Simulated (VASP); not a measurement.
# BiP in VASP: a series of runs

Runs on BiP. Level: PBE. Tasks: single point.

All numbers are computed with VASP 6.6.1; they aren't measurements. Logs are shortened: lines on timing, memory, paths and dates and some standing lists are left out, and cuts for length are marked.

## (1) The cell of the first run

The cell holds a sheet with vacuum, 2 atoms: a = 3.880 Å, b = 3.880 Å, c = 26.511 Å, α = 90.00°, β = 90.00°, γ = 120.00°.

The cell was built by a generator and needn't be a form met in nature.

## (2) Single point, PBE (species swapped into a sheet of the SnP type)

INCAR reads:

```
SYSTEM = BiP
PREC     = Accurate       ! precision mode
ENCUT    = 520            ! plane-wave cutoff, eV
EDIFF    = 1E-7           ! SCF threshold, eV
ISMEAR   = 0              ! smearing method
SIGMA    = 0.02           ! smearing width, eV
LREAL    = .False.        ! projectors in reciprocal space
LASPH    = .True.         ! aspherical terms in the spheres
NELM     = 100            ! most SCF steps
ALGO     = Normal         ! electronic algorithm
ISIF     = 2              ! what is computed and relaxed
LWAVE    = .False.        ! write WAVECAR
LCHARG   = .False.        ! write CHGCAR
LDIPOL   = .True.       
IDIPOL   = 3            
DIPOL    = 0.5 0.5 0.302
GGA      = PE             ! functional
NBANDS   = 17             ! bands
```

KPOINTS reads:

```
regular mesh
0
Gamma
  12 12 1
  0 0 0
```

POSCAR reads:

```
BiP
1.0
    3.8800224065     -0.0000002852      0.0000000000
   -1.9400109562      3.3601981139      0.0000000000
    0.0000000000      0.0000000000     26.5105260800
Bi P
1 1
Direct
    0.0000000000      0.0000000000      0.3295913430
    0.6666666667      0.3333333333      0.2739425119
```

Potentials or basis: VASP PAW PBE potentials, release 64 (Bi_d, P).

Command:

```bash
$ cat potpaw_PBE.64/Bi_d/POTCAR potpaw_PBE.64/P/POTCAR > POTCAR
$ mpirun -np 1 vasp_std > vasp.out
```

OUTCAR:

```text
SYSTEM = BiP
   PREC = Accurate
   ENCUT = 520
   EDIFF = 1E-7
   ISMEAR = 0
   LREAL = .False.
   LASPH = .True.
   NELM = 100
   ISIF = 2
   GGA = PE

 ion  position               nearest neighbor table
   1  0.000  0.000  0.330-   2 2.68   2 2.68   2 2.68
   2  0.667  0.333  0.274-   1 2.68   1 2.68   1 2.68

  LATTYP: Found a hexagonal cell.
 ALAT       =     3.8800224065
 C/A-ratio  =     6.8325703572

  Lattice vectors:

 A1 = (   3.8800224065,  -0.0000002852,   0.0000000000)
 A2 = (  -1.9400109562,   3.3601981139,   0.0000000000)
 A3 = (   0.0000000000,   0.0000000000,  26.5105260800)

Analysis of symmetry for initial positions (statically):
=====================================================================
 Subroutine PRICEL returns:
 Original cell was already a primitive cell.

 Routine SETGRP: Setting up the symmetry group for a
 hexagonal supercell.

 Subroutine GETGRP returns: Found  6 space group operations
 (whereof  6 operations were pure point group operations)
 out of a pool of 24 trial point group operations.

The static configuration has the point symmetry C_3v.

Analysis of symmetry for dynamics (positions and initial velocities):
=====================================================================
 Subroutine PRICEL returns:
 Original cell was already a primitive cell.

 Routine SETGRP: Setting up the symmetry group for a
 hexagonal supercell.

 Subroutine GETGRP returns: Found  6 space group operations
 (whereof  6 operations were pure point group operations)
 out of a pool of 24 trial point group operations.

The dynamic configuration has the point symmetry C_3v.

 Subroutine INISYM returns: Found  6 space group operations
 (whereof  6 operations are pure point group operations),
 and found     1 'primitive' translations

----------------------------------------------------------------------------------------

                                     Primitive cell

  volume of cell :     345.6348

  direct lattice vectors                    reciprocal lattice vectors
     3.880022407 -0.000000285  0.000000000     0.257730481  0.148800738  0.000000000
    -1.940010956  3.360198114  0.000000000     0.000000022  0.297601513  0.000000000
     0.000000000  0.000000000 26.510526080     0.000000000  0.000000000  0.037720866

  length of vectors
     3.880022407  3.880022406 26.510526080     0.297601513  0.297601513  0.037720866

  position of ions in fractional coordinates (direct lattice)
     0.000000000  0.000000000  0.329591343
     0.666666667  0.333333333  0.273942512

  ion indices of the primitive-cell ions
   primitive index   ion index
                 1           1
                 2           2

----------------------------------------------------------------------------------------

 KPOINTS: regular mesh

Automatic generation of k-mesh.
 Grid dimensions read from file:
 generate k-points for:   12   12    1

 Generating k-lattice:

  Cartesian coordinates                     Fractional coordinates (reciprocal lattice)
     0.021477540  0.012400061  0.000000000     0.083333333  0.000000000  0.000000000
     0.000000002  0.024800126  0.000000000     0.000000000  0.083333333  0.000000000
     0.000000000  0.000000000  0.037720866     0.000000000  0.000000000  1.000000000

  Length of vectors
     0.024800126  0.024800126  0.037720866

  Shift w.r.t. Gamma in fractional coordinates (k-lattice)
     0.000000000  0.000000000  0.000000000

 Subroutine IBZKPT returns following result:
 ===========================================

 Found     19 irreducible k-points:

 Following reciprocal coordinates:
            Coordinates               Weight
  0.000000  0.000000  0.000000      1.000000
  0.083333 -0.000000  0.000000      6.000000
  0.166667  0.000000  0.000000      6.000000
  0.250000 -0.000000  0.000000      6.000000
  0.333333 -0.000000  0.000000      6.000000
  0.416667  0.000000  0.000000      6.000000
[... 11 lines left out ...]
  0.333333  0.250000  0.000000     12.000000
  0.333333  0.333333  0.000000      2.000000
   k-points           NKPTS =     19   k-points in BZ     NKDIM =     19   number of bands    NBANDS=     17
   number of dos      NEDOS =    301   number of ions     NIONS =      2
   total plane-waves  NPLWV = 180000
   dimension x,y,z NGX =    30 NGY =   30 NGZ =  200
   dimension x,y,z NGXF=    60 NGYF=   60 NGZF=  400
   ions per type =               1   1
   NGX,Y,Z   is equivalent  to a cutoff of  12.85, 12.85, 12.54 a.u.
   NGXF,Y,Z  is equivalent  to a cutoff of  25.71, 25.71, 25.08 a.u.
 SYSTEM =  BiP
   PREC   = accura    normal or accurate (medium, high low for compatibility)
   ISTART =      0    job   : 0-new  1-cont  2-samecut
   ICHARG =      2    charge: 1-file 2-atom 10-const
   ISPIN  =      1    spin polarized calculation?
   LNONCOLLINEAR =      F non collinear calculations
   LSORBIT =      F    spin-orbit coupling
   LASPH  =      T    aspherical Exc in radial PAW
   ENCUT  =  520.0 eV  38.22 Ry    6.18 a.u.   7.21  7.21 49.29*2*pi/ulx,y,z
   NELM   =    100;   NELMIN=  2; NELMDL= -5     # of ELM steps
   EDIFF  = 0.1E-06   stopping-criterion for ELM
   LREAL  =      F    real-space projection
   EDIFFG = 0.1E-05   stopping-criterion for IOM
   NSW    =      0    number of steps for IOM
   IBRION =     -1    ionic relax: 0-MD 1-quasi-New 2-CG
   NFREE  =      0    steps in history (QN), initial steepest desc. (CG)
   ISIF   =      2    stress and relaxation
   ISYM   =      2    0-nonsym 1-usesym 2-fastsym
   POTIM  = 0.5000    time-step for ionic-motion
   TEBEG  =    0.0;   TEEND  =   0.0 temperature during run
   PSTRESS=    0.0 pullay stress
   NELECT =      20.0000    total number of electrons
   NUPDOWN=      -1.0000    fix difference up-down
   EMIN   =  10.00;   EMAX   =-10.00  energy-range for DOS
   EFERMI =   0.00;   METHOD = LEGACY
   ISMEAR =     0;   SIGMA  =   0.02  broadening in eV -4-tet -1-fermi 0-gaus
   EFERMI_NEDOS =   21; number of points for ismear=-14 and -15
   IALGO  =     38    algorithm
   IMIX   =      4    mixing-type and parameters
     AMIX     =   0.40;   BMIX     =  1.00
     AMIX_MAG =   1.60;   BMIX_MAG =  1.00
  volume/ion in A,a.u.               =     172.82      1166.23
  Fermi-wavevector in a.u.,A,eV,Ry     =   0.633207  1.196588  5.455270  0.400951
  Thomas-Fermi vector in A             =   1.696785
   LORBIT       =      0    0 simple, 1 ext, 2 COOP (PROOUT), +10 PAW based schemes
   GGA     = PE    functional components
   LHFCALC =     F    Hartree Fock is set to
   AEXX    =    0.0000 exact exchange contribution
   IVDW    =     0    specifies the selected vdW correction
   LEPSILON=     F    determine dielectric tensor
   LRPA    =     F    only Hartree local field effects (RPA)
 non-spin polarized calculation
 Gauss-broadening in eV      SIGMA  =   0.02
  energy-cutoff  :      520.00
  volume of cell :      345.63
 maximum number of plane-waves:      9363
 NGX is ok and might be reduce to    30
   NGX = 15   NGY = 15   NGZ = 99

 dipolmoment           0.000000      0.000000      0.000011 electrons x Angstroem

 number of electron      20.0000006 magnetization

 dipolmoment           0.000000      0.000000     -0.104335 electrons x Angstroem

 Free energy of the ion-electron system (eV)
  ---------------------------------------------------
  ext. energy  EPLUGINS =         0.00000000
  ---------------------------------------------------
  free energy    TOTEN  =        -8.79829288 eV

  energy without entropy =       -8.79829288  energy(sigma->0) =       -8.79829288

 E-fermi :  -3.3809     XC(G=0):  -2.0194

 val. band max:       -3.5149891224   @ k =   0.0000   0.0000   0.0000
 cond. band min:      -2.0639725923   @ k =   0.0000   0.0000   0.0000
 fundamental gap:      1.4510165300
 Fermi energy:        -3.3809300658

 k-point     1 :       0.0000    0.0000    0.0000
  band No.  band energies     occupation
      1     -25.7001      2.00000
      2     -25.7001      2.00000
      3     -25.6233      2.00000
      4     -25.6197      2.00000
      5     -25.6197      2.00000
      6     -16.0907      2.00000
[... 9 lines left out ...]
     16       2.0249      0.00000
     17       2.2477      0.00000

 k-point     2 :       0.0833   -0.0000    0.0000
  band No.  band energies     occupation
      1     -25.7010      2.00000
      2     -25.6965      2.00000
      3     -25.6226      2.00000
      4     -25.6202      2.00000
      5     -25.6201      2.00000
      6     -16.0090      2.00000
[... 9 lines left out ...]
     16       2.1146      0.00000
     17       2.3455      0.00000

 k-point     3 :       0.1667    0.0000    0.0000
  band No.  band energies     occupation
      1     -25.7038      2.00000
      2     -25.6866      2.00000
      3     -25.6274      2.00000
      4     -25.6209      2.00000
      5     -25.6143      2.00000
      6     -15.7669      2.00000
[... 9 lines left out ...]
     16       2.3450      0.00000
     17       2.6227      0.00000

 k-point     4 :       0.2500   -0.0000    0.0000
  band No.  band energies     occupation
      1     -25.7083      2.00000
      2     -25.6735      2.00000
      3     -25.6344      2.00000
      4     -25.6217      2.00000
      5     -25.6051      2.00000
      6     -15.3757      2.00000
[... 9 lines left out ...]
     16       2.7148      0.00000
     17       3.0255      0.00000
[... 243 lines left out ...]
      1     -25.7012      2.00000
      2     -25.6648      2.00000
      3     -25.6406      2.00000
      4     -25.6280      2.00000
      5     -25.5887      2.00000
      6     -14.1350      2.00000
[... 9 lines left out ...]
     16       3.8709      0.00000
     17       4.0214      0.00000

 k-point    18 :       0.3333    0.2500    0.0000
  band No.  band energies     occupation
      1     -25.6982      2.00000
      2     -25.6647      2.00000
      3     -25.6400      2.00000
      4     -25.6297      2.00000
      5     -25.5872      2.00000
      6     -13.6719      2.00000
[... 9 lines left out ...]
     16       4.2384      0.00000
     17       4.6383      0.00000

 k-point    19 :       0.3333    0.3333    0.0000
  band No.  band energies     occupation
      1     -25.6934      2.00000
      2     -25.6678      2.00000
      3     -25.6364      2.00000
      4     -25.6339      2.00000
      5     -25.5871      2.00000
      6     -13.4297      2.00000
[... 9 lines left out ...]
     16       4.5259      0.00000
     17       4.6810      0.00000

------------------------ aborting loop because EDIFF is reached ----------------------------------------

 vacuum level on the upper side and lower side of the slab       (xc-potential included)        -0.719         0.701

  FORCE on cell =-STRESS in cart. coord.  units (eV):
  Direction    XX          YY          ZZ          XY          YZ          ZX
  --------------------------------------------------------------------------------------
  -------------------------------------------------------------------------------------
  Total       -0.0412339     -0.0412339     -0.0191144     -0.0000000     -0.0000000     -0.0000000
  in kB       -0.1911384     -0.1911384     -0.0886042     -0.0000000     -0.0000000     -0.0000000
  external PRESSURE =      -0.1569603 kB  Pullay stress =       0.0000000 kB

 VOLUME and BASIS-vectors are now :
 -----------------------------------------------------------------------------
  energy-cutoff  :      520.00
  volume of cell :      345.63
      direct lattice vectors                 reciprocal lattice vectors
     3.880022407 -0.000000285  0.000000000     0.257730481  0.148800738  0.000000000
    -1.940010956  3.360198114  0.000000000     0.000000022  0.297601513  0.000000000
     0.000000000  0.000000000 26.510526080     0.000000000  0.000000000  0.037720866

 POSITION                                       TOTAL-FORCE (eV/Angst)
 -----------------------------------------------------------------------------------
      0.00000      0.00000      8.73764         0.000000      0.000000     -0.001926
      1.94001      1.12007      7.26236        -0.000000     -0.000000      0.001926
 -----------------------------------------------------------------------------------
    total drift:                                0.000000      0.000000      0.000744

  FREE ENERGIE OF THE ION-ELECTRON SYSTEM (eV)
  ---------------------------------------------------
  free  energy   TOTEN  =        -8.7982928772 eV

  energy  without entropy=       -8.7982928772  energy(sigma->0) =       -8.79829288

 vacuum level on the upper side and lower side of the slab         0.938         2.403
```

It took 2.5 min on 1 thread of Intel Xeon Platinum 8559C (Emerald Rapids), shared host; peak memory 0.48 GiB.

Results:

| Quantity | Value |
| --- | --- |
| Free energy | -8.7983 eV |
| Band gap on the k mesh | 1.45 eV, direct |

Levels at points of the mesh, in eV from the valence-band top:
```
           k point  band 6  band 7  band 8  band 9  band 10  band 11  band 12  band 13  band 14  band 15
(0.00, 0.00, 0.00)  -12.58   -6.93   -0.34    0.00     0.00     1.45     3.59     3.59     4.14     4.88
(0.50, 0.00, 0.00)  -10.52   -8.53   -2.99   -1.53    -1.30     1.86     3.09     4.28     5.84     7.16
```

Caveat: spin-orbit coupling is left out, which as a rule narrows the gap of such compounds by several tenths of an eV.

## (3) Single point, PBE (species swapped into a sheet of the SnP type)

INCAR reads:

```
PREC = Accurate
ENCUT = 520
EDIFF = 1E-6
ISMEAR = 0
SIGMA = 0.02
LREAL = False
LASPH = True
NELM = 100
ALGO = Normal
ISIF = 2
LWAVE = False
LCHARG = False
LDIPOL = True
IDIPOL = 3
DIPOL = 0.5 0.5 0.302
GGA = PE
NBANDS = 17
```

KPOINTS reads:

```
Automatic mesh
0
Gamma
  12 12 1
```

POSCAR reads:

```
BiP
1.0
    3.8836180942     -0.0000002855      0.0000000000
   -1.9418087999      3.3633120709      0.0000000000
    0.0000000000      0.0000000000     26.5105260800
Bi P
1 1
Direct
    0.0000000000      0.0000000000      0.3296142878
    0.6666666667      0.3333333333      0.2739195671
```

Potentials or basis: VASP PAW PBE potentials, release 64 (Bi_d, P).

Command:

```bash
$ cat potpaw_PBE.64/Bi_d/POTCAR potpaw_PBE.64/P/POTCAR > POTCAR
$ mpirun -np 1 vasp_std > vasp.out
```

Wall time 2.3 min (1 thread of Intel Xeon Platinum 8559C (Emerald Rapids), shared host); peak memory 0.49 GiB.

Results (log left out):

| Item | Value |
| --- | --- |
| Free energy | -8.7982 eV |
| Largest force | 0.027 eV/Å |
| Band gap on the k mesh | 1.44 eV, direct |

Forces on the atoms (eV/Å):
```
Bi   0.000  0.000 -0.027
P    0.000  0.000  0.027
```

Levels at points of the mesh, in eV from the valence-band top:
| k point | band 6 | band 7 | band 8 | band 9 | band 10 | band 11 | band 12 | band 13 | band 14 | band 15 |
| --- | --- | --- | --- | --- | --- | --- | --- | --- | --- | --- |
| (0.00, 0.00, 0.00) | -12.56 | -6.93 | -0.34 | 0.00 | 0.00 | 1.44 | 3.58 | 3.58 | 4.14 | 4.84 |
| (0.50, 0.00, 0.00) | -10.51 | -8.53 | -2.98 | -1.52 | -1.29 | 1.86 | 3.09 | 4.27 | 5.84 | 7.15 |

Caveat: spin-orbit coupling is left out, which as a rule narrows the gap of such compounds by several tenths of an eV.

[end of part 1 of 2]
